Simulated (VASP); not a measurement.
# AlFe3: structure and properties in VASP, part 5 of 8

Wanted: the relaxed cell of AlFe3 and its properties. The start is a computed cell from the Materials Project.

VASP 6.6.1, plane waves and PAW; the level of theory is named at each step.

Still holding for the runs below: The magnetic order is the lowest of the few collinear ones that converged above; longer or canted patterns were not tried. The k-mesh is coarse for a metal.

So far, moment of the cell, from the last line of the log (μB): step 2 (magnetic order: ferromagnetic) 6.00; step 7 (relaxing cell and atoms (PBEsol)) 5.75; step 8 (second relaxation) 5.74; step 9 (single point with fields (PBEsol)) 5.74.

**10. Band structure (PBEsol)**

Level of this step: PBEsol, spin-polarised from a ferromagnetic start; plane waves and PAW (Al, Fe) (VASP).

Levels along the symmetry lines show where the bands peak and cross; KPOINTS_OPT computes them in the converged potential.

Input file INCAR:

```
SYSTEM = AlFe3
PREC = Accurate
ENCUT = 400
EDIFF = 1E-06
NELM = 100
ISMEAR = 1
SIGMA = 0.2
LREAL = .FALSE.
ALGO = Normal
GGA = PS
NBANDS = 33
ISPIN = 2
MAGMOM = -0.054 2.295 1.781 1.781
LASPH = .TRUE.
LMAXMIX = 4
LORBIT = 11
LWAVE = .FALSE.
LCHARG = .FALSE.
KPAR = 8
```

Input file POSCAR:

```
AlFe3
1.0
    0.0000000000      2.8283287112      2.8283287112
    2.8283287112      0.0000000000      2.8283287112
    2.8283287112      2.8283287112      0.0000000000
Al Fe
1 3
Direct
    0.0000000000      0.0000000000      0.0000000000
    0.5000000000      0.5000000000      0.5000000000
    0.2500000000      0.2500000000      0.2500000000
    0.7500000000      0.7500000000      0.7500000000
```

Input file KPOINTS:

```
Automatic mesh
0
Gamma
7 7 7
0 0 0
```

Input file KPOINTS_OPT:

```
Line mode
16
Line-mode
Reciprocal
  0.00000000   0.00000000   0.00000000 GAMMA
  0.50000000   0.00000000   0.50000000 X

  0.50000000   0.00000000   0.50000000 X
  0.50000000   0.25000000   0.75000000 W

  0.50000000   0.25000000   0.75000000 W
  0.37500000   0.37500000   0.75000000 K

  0.37500000   0.37500000   0.75000000 K
  0.00000000   0.00000000   0.00000000 GAMMA

  0.00000000   0.00000000   0.00000000 GAMMA
  0.50000000   0.50000000   0.50000000 L

  0.50000000   0.50000000   0.50000000 L
  0.62500000   0.25000000   0.62500000 U

  0.62500000   0.25000000   0.62500000 U
  0.50000000   0.25000000   0.75000000 W

  0.50000000   0.25000000   0.75000000 W
  0.50000000   0.50000000   0.50000000 L

  0.50000000   0.50000000   0.50000000 L
  0.37500000   0.37500000   0.75000000 K

  0.62500000   0.25000000   0.62500000 U
  0.50000000   0.00000000   0.50000000 X
```

PAW data sets: Al and Fe (PBE family, release 64).

Started as:

```
mpirun -np 8 vasp_std
```

The log of the run:

```text
[... set-up lines as in an earlier step ...]
 entering main loop
       N       E                     dE             d eps       ncg     rms          rms(c)
DAV:   1     0.148122856958E+03    0.14812E+03   -0.82770E+03  2704   0.767E+02
DAV:   2    -0.266928035738E+02   -0.17482E+03   -0.15666E+03  2727   0.201E+02
DAV:   3    -0.364890698798E+02   -0.97963E+01   -0.90529E+01  3080   0.593E+01
DAV:   4    -0.366654490400E+02   -0.17638E+00   -0.17598E+00  3072   0.807E+00
DAV:   5    -0.366712198005E+02   -0.57708E-02   -0.57699E-02  3215   0.123E+00    0.233E+01
DAV:   6    -0.344092490492E+02    0.22620E+01   -0.20864E+01  3156   0.769E+01    0.239E+01
DAV:   7    -0.373934340875E+02   -0.29842E+01   -0.15067E+01  3248   0.766E+01    0.335E+01
DAV:   8    -0.315385003601E+02    0.58549E+01   -0.17689E+01  3293   0.413E+01    0.658E+00
DAV:   9    -0.315878437208E+02   -0.49343E-01   -0.50746E-01  3352   0.644E+00    0.332E+00
DAV:  10    -0.316365447044E+02   -0.48701E-01   -0.47643E-02  3436   0.248E+00    0.219E+00
DAV:  11    -0.316332391863E+02    0.33055E-02   -0.27479E-02  4166   0.280E+00    0.120E+00
DAV:  12    -0.316375627325E+02   -0.43235E-02   -0.66543E-03  3717   0.906E-01    0.479E-01
DAV:  13    -0.316381091429E+02   -0.54641E-03   -0.11590E-03  4030   0.330E-01    0.189E-01
DAV:  14    -0.316381245524E+02   -0.15409E-04   -0.11446E-04  3946   0.175E-01    0.122E-01
DAV:  15    -0.316380737498E+02    0.50803E-04   -0.66016E-05  4068   0.122E-01    0.681E-02
DAV:  16    -0.316380774260E+02   -0.36763E-05   -0.13116E-05  3907   0.458E-02    0.368E-02
DAV:  17    -0.316380867067E+02   -0.92806E-05   -0.28194E-06  2358   0.320E-02    0.150E-02
DAV:  18    -0.316380873726E+02   -0.66589E-06   -0.78874E-07  1450   0.192E-02
   1 F= -.31638087E+02 E0= -.31643527E+02  d E =0.163175E-01  mag=     5.7395
 Start KPOINTS_OPT (optional k-point list driver)
k-point batch [1-20\160]
       N       E                     dE             ncg
DAV:   1     0.605009975262E+04   -0.42849E+04     2704
DAV:   2     0.272773699502E+04   -0.33224E+04     2758
DAV:   3     0.253736114952E+04   -0.19038E+03     2936
DAV:   4     0.253380171445E+04   -0.35594E+01     3085
DAV:   5     0.253369768276E+04   -0.10403E+00     3106
DAV:   6     0.253369207022E+04   -0.56125E-02     3638
DAV:   7     0.253369197465E+04   -0.95569E-04     3212
DAV:   8     0.253369196970E+04   -0.49475E-05     2485
DAV:   9     0.253369196956E+04   -0.13998E-06     1986
[...]
k-point batch [141-160\160]
       N       E                     dE             ncg
DAV:   1     0.593306712552E+04   -0.11057E+05     2712
DAV:   2     0.273413607883E+04   -0.31989E+04     2715
DAV:   3     0.254515077584E+04   -0.18899E+03     3094
DAV:   4     0.254157922598E+04   -0.35715E+01     3028
DAV:   5     0.254147721917E+04   -0.10201E+00     3263
DAV:   6     0.254147153031E+04   -0.56889E-02     3611
DAV:   7     0.254147144163E+04   -0.88678E-04     3246
DAV:   8     0.254147143652E+04   -0.51133E-05     2541
DAV:   9     0.254147143637E+04   -0.14938E-06     2086
```

It took 46 s on 8 MPI ranks of AMD EPYC 7R43, shared host; peak memory 1.6 GiB; 5.9 min of CPU time.

OUTCAR, selected parts (step 10):

```text
   k-points           NKPTS =     20   k-points in BZ     NKDIM =     20   number of bands    NBANDS=     33

   NELECT =      27.0000    total number of electrons

 E-fermi :   7.1723

 spin component 1
 k-point     1 :       0.0000    0.0000    0.0000
  band No.  band energies     occupation
    ...
     12       6.3840      1.00000
     13       6.3840      1.00000
     14       6.3840      1.00000
     15       6.7768      1.00860
     16       6.7768      1.00860
     17      13.0327      0.00000
     18      13.0327      0.00000
     19      13.0327      0.00000
     20      13.4335      0.00000
     21      13.4335      0.00000
    ...

 k-point     2 :       0.1429    0.0000    0.0000
  band No.  band energies     occupation
    ...
     12       6.1245      1.00000
     13       6.2372      1.00000
     14       6.2372      1.00000
     15       6.8022      1.01256
     16       6.8022      1.01256
     17      10.7723     -0.00000
     18      12.4315      0.00000
     19      12.4315      0.00000
     20      13.6022      0.00000
     21      13.9105      0.00000
    ...

  Total       -0.0016218     -0.0016218     -0.0016218      0.0000000      0.0000000     -0.0000000
  in kB       -0.0574242     -0.0574242     -0.0574242      0.0000000      0.0000000     -0.0000000
  external PRESSURE =      -0.0574242 kB  Pullay stress =       0.0000000 kB

 POSITION                                       TOTAL-FORCE (eV/Angst)
 -----------------------------------------------------------------------------------
      0.00000      0.00000      0.00000         0.000000      0.000000      0.000000
      2.82833      2.82833      2.82833         0.000000      0.000000      0.000000
      1.41416      1.41416      1.41416        -0.000000     -0.000000     -0.000000
      4.24249      4.24249      4.24249         0.000000      0.000000      0.000000
 -----------------------------------------------------------------------------------
    total drift:                                0.000000      0.000000      0.000000

  FREE ENERGIE OF THE ION-ELECTRON SYSTEM (eV)
  ---------------------------------------------------
  free  energy   TOTEN  =       -31.6380873726 eV

  energy  without entropy=      -31.6544048236  energy(sigma->0) =      -31.64352652

 magnetization (x)
# of ion       s       p       d       tot
------------------------------------------
    1       -0.009  -0.045   0.000  -0.054
    2       -0.010  -0.043   2.348   2.295
    3       -0.010  -0.038   1.829   1.781
    4       -0.010  -0.038   1.829   1.781
--------------------------------------------------
tot         -0.039  -0.165   6.006   5.803

[... 7 parts as in an earlier step ...]

[... 14 further parts left out ...]
```

Numbers from this step:

```yaml
bands: 33
pressure: -0.005742 GPa
moment_of_the_cell_from_the_last_line_of_the_log: 5.739 μB
```

Spin up. Electronic bands along the path, in eV, zero at the Fermi level; # counts the bands kept:

```
          point    #14    #15    #16    #17    #18   #19   #20   #21
              Γ  -0.79  -0.40  -0.40   5.86   5.86  5.86  6.26  6.26
0.53 of the way  -0.90  -0.46  -0.42   2.19   2.19  2.77  5.24  5.60
              X  -0.90  -0.86  -0.43  -0.37  -0.37  0.30  5.03  5.29
0.47 of the way  -0.84  -0.84  -0.46  -0.19   0.05  0.31  5.83  5.97
              W  -0.80  -0.68  -0.68  -0.04   0.29  0.29  7.85  8.19
0.47 of the way  -0.95  -0.58  -0.53  -0.11   0.36  0.58  6.25  7.92
              K  -1.15  -0.49  -0.34  -0.26   0.41  1.04  5.22  7.84
0.47 of the way  -1.00  -0.52  -0.29   1.78   1.79  4.41  5.79  7.71
              Γ  -0.79  -0.40  -0.40   5.86   5.86  5.86  6.26  6.26
0.53 of the way  -0.99  -0.41  -0.41   1.60   4.87  4.87  6.20  6.23
              L  -0.99  -0.57  -0.57  -0.12   4.83  4.83  5.18  5.18
0.53 of the way  -1.08  -0.51  -0.46  -0.17   1.81  2.56  5.35  7.89
              U  -1.15  -0.49  -0.34  -0.26   0.41  1.04  5.22  7.84
0.47 of the way  -0.98  -0.56  -0.50  -0.13   0.37  0.66  6.03  7.90
              W  -0.80  -0.68  -0.68  -0.04   0.29  0.29  7.85  8.19
0.47 of the way  -1.07  -0.50  -0.48  -0.15   1.69  1.74  6.32  6.97
              L  -0.99  -0.57  -0.57  -0.12   4.83  4.83  5.18  5.18
0.47 of the way  -1.05  -0.53  -0.48  -0.16   2.17  2.83  5.37  7.51
              K  -1.15  -0.49  -0.34  -0.26   0.41  1.04  5.22  7.84
      jump to U  -1.15  -0.49  -0.34  -0.26   0.41  1.04  5.22  7.84
0.47 of the way  -0.98  -0.78  -0.36  -0.29   0.17  0.31  5.17  6.08
              X  -0.90  -0.86  -0.43  -0.37  -0.37  0.30  5.03  5.29
```

Of the projections kept (Al, Fe), the largest for each band there; the rest of the weight can lie on other orbitals:

```
point      #14      #15      #16      #17      #18      #19      #20      #21
    Γ  Fe 1.00  Fe 1.00  Fe 1.00  Fe 1.00  Fe 1.00  Fe 1.00  Fe 0.63  Fe 0.63
    X  Fe 0.88  Fe 1.00  Fe 1.00  Fe 1.00  Fe 1.00  Fe 0.98  Fe 1.00  Fe 0.82
    W  Fe 0.95  Fe 0.99  Fe 0.99  Fe 1.00  Fe 0.97  Fe 0.97  Fe 0.79  Fe 0.96
    K  Fe 0.98  Fe 0.98  Fe 1.00  Fe 1.00  Fe 0.97  Fe 0.91  Fe 0.89  Fe 0.88
    Γ  Fe 1.00  Fe 1.00  Fe 1.00  Fe 1.00  Fe 1.00  Fe 1.00  Fe 0.63  Fe 0.63
    L  Fe 1.00  Fe 0.99  Fe 0.99  Fe 0.98  Fe 1.00  Fe 1.00  Fe 0.77  Fe 0.77
```

Spin down. Electronic bands along the path, in eV, zero at the Fermi level; # counts the bands kept:

```
          point     #8     #9    #10    #11    #12   #13   #14   #15
              Γ  -1.30  -1.30   0.91   0.91   0.91  1.59  1.59  1.61
0.53 of the way  -1.15  -1.15   0.14   0.14   0.58  1.03  1.51  1.56
              X  -1.22  -1.18  -0.05  -0.05   0.19  0.85  1.13  1.54
0.47 of the way  -1.21  -0.94  -0.29  -0.15   0.57  0.68  1.13  1.45
              W  -1.22  -0.57  -0.57  -0.22   0.30  1.22  1.22  1.30
0.47 of the way  -1.18  -0.69  -0.45  -0.28   0.28  1.09  1.15  1.38
              K  -1.04  -0.75  -0.51  -0.26   0.26  0.97  1.09  1.60
0.47 of the way  -1.55  -1.06  -0.11   0.18   0.36  1.33  1.46  1.52
              Γ  -1.30  -1.30   0.91   0.91   0.91  1.59  1.59  1.61
0.53 of the way  -1.36  -1.36   0.29   0.33   0.33  1.49  1.49  1.59
              L  -1.21  -1.21  -0.30  -0.21  -0.21  1.33  1.33  1.53
0.53 of the way  -0.93  -0.93  -0.39  -0.31   0.00  1.23  1.31  1.48
              U  -1.04  -0.75  -0.51  -0.26   0.26  0.97  1.09  1.60
0.47 of the way  -1.17  -0.70  -0.45  -0.29   0.28  1.06  1.13  1.41
              W  -1.22  -0.57  -0.57  -0.22   0.30  1.22  1.22  1.30
0.47 of the way  -0.96  -0.77  -0.43  -0.36   0.07  1.24  1.29  1.41
              L  -1.21  -1.21  -0.30  -0.21  -0.21  1.33  1.33  1.53
0.47 of the way  -0.98  -0.94  -0.35  -0.31  -0.04  1.28  1.34  1.47
              K  -1.04  -0.75  -0.51  -0.26   0.26  0.97  1.09  1.60
      jump to U  -1.04  -0.75  -0.51  -0.26   0.26  0.97  1.09  1.60
0.47 of the way  -1.14  -1.01  -0.22  -0.16   0.55  0.62  1.13  1.57
              X  -1.22  -1.18  -0.05  -0.05   0.19  0.85  1.13  1.54
```

Of the projections kept (Al, Fe), the largest for each band there; the rest of the weight can lie on other orbitals:

```
point       #8       #9      #10      #11      #12      #13      #14      #15
    Γ  Fe 1.00  Fe 1.00  Fe 1.00  Fe 1.00  Fe 1.00  Fe 1.00  Fe 1.00  Fe 1.00
    X  Fe 0.78  Fe 1.00  Fe 1.00  Fe 1.00  Fe 1.00  Fe 1.00  Fe 1.00  Fe 1.00
    W  Fe 1.00  Fe 1.00  Fe 1.00  Fe 0.99  Fe 1.00  Fe 0.99  Fe 0.99  Fe 0.98
    K  Fe 0.94  Fe 1.00  Fe 1.00  Fe 0.99  Fe 1.00  Fe 0.99  Fe 0.99  Fe 1.00
    Γ  Fe 1.00  Fe 1.00  Fe 1.00  Fe 1.00  Fe 1.00  Fe 1.00  Fe 1.00  Fe 1.00
    L  Fe 1.00  Fe 1.00  Fe 0.99  Fe 1.00  Fe 1.00  Fe 0.99  Fe 0.99  Fe 1.00
```

There is no gap at this level.

Spin up: of the bands kept, 2 cross the Fermi level on this path. Spin down: of the bands kept, 3 cross the Fermi level on this path.

(Continued in part 6 of 8.)

[Lines on the potential files, build, host, timing and source positions are cut from VASP's logs without a mark.]

[Logs are printed without paths, hosts, clocks, repeated set-up lines and the standing remarks that a program may print on its own settings, such as how far it seeks lower states.]

[Hosts, paths, dates, database ids (printed as entryN), source tags and the programs' standing remarks are cut or masked in the printed files.]

[A measured line is paired with the nearest computed mode of its activity, which favours agreement.]

[In band tables of VASP the shares of atoms and orbitals are scaled to a sum of 1 inside the atoms' spheres.]
